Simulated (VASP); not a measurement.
An input for the unnamed code (written as the equivalent of a VASP run, and not itself run):

Unnamed-code input:
```yaml
crystal:
  lattice:
    - [0.0000000, 3.1800000, 3.1800000]
    - [3.1800000, 0.0000000, 3.1800000]
    - [3.1800000, 3.1800000, 0.0000000]
  atoms:
    - { symbol: Ca, position: [0.0000000, 0.0000000, 0.0000000] }
    - { symbol: Te, position: [0.5000000, 0.5000000, 0.5000000] }
kpoints:
  mp_grid: { grid: [7, 7, 7] }
hamiltonian:
  xc: pbe
  pseudopotentials: { kind: paw }
scf:
  occupations: { method: gaussian, width: 0.05 }
  max_iter: 100
output: { forces: true, stress: true, eigenvalues: true }
```

### Question
Translate this input to VASP (INCAR, KPOINTS, POSCAR, choice of POTCAR).

### Answer
This is not unique; one that fits is 
**INCAR**
```
ALGO  =  VeryFast
GGA  =  PE   ! PBE
EDIFF  =  1E-6   ! SCF stop (eV)
SIGMA  =  0.05   ! width (eV)
ENCUT  =  400   ! plane-wave cut-off (eV)
LASPH  =  .TRUE.   ! aspherical one-centre terms
NELM  =  100   ! most electronic steps
ISIF  =  2
LMAXMIX  =  4
LWAVE  =  .FALSE.
SYSTEM  =  CaTe
PREC  =  Accurate
LCHARG  =  .FALSE.
LREAL  =  .FALSE.   ! projection in real space or not
ISMEAR  =  0
```

### POSCAR
```
CaTe
1
    0.0000000000     3.1800000000     3.1800000000
    3.1800000000     0.0000000000     3.1800000000
    3.1800000000     3.1800000000     0.0000000000
Ca Te
1 1
Direct
  0.0000000000   0.0000000000   0.0000000000
  0.5000000000   0.5000000000   0.5000000000
```

KPOINTS:
```
Automatic mesh
0
Gamma
7 7 7
0 0 0
```

POTCAR, in this order: Ca_sv Te (PBE.64 set). Program: vasp_std.

The two are equivalent in intent, not identical: each code has its own PAW files, so the cut-off isn't converted (ENCUT is set for VASP's; basis.ecutwfc is left out, and the unnamed code then takes the one that its files recommend); the unnamed code stops its SCF on the density residual and VASP on the energy change (EDIFF).

The compound is CaTe in the rock salt structure. The cell was not relaxed at this level. The run is one of a series of settings (ALGO = VeryFast against the base run), some of them coarse on purpose.
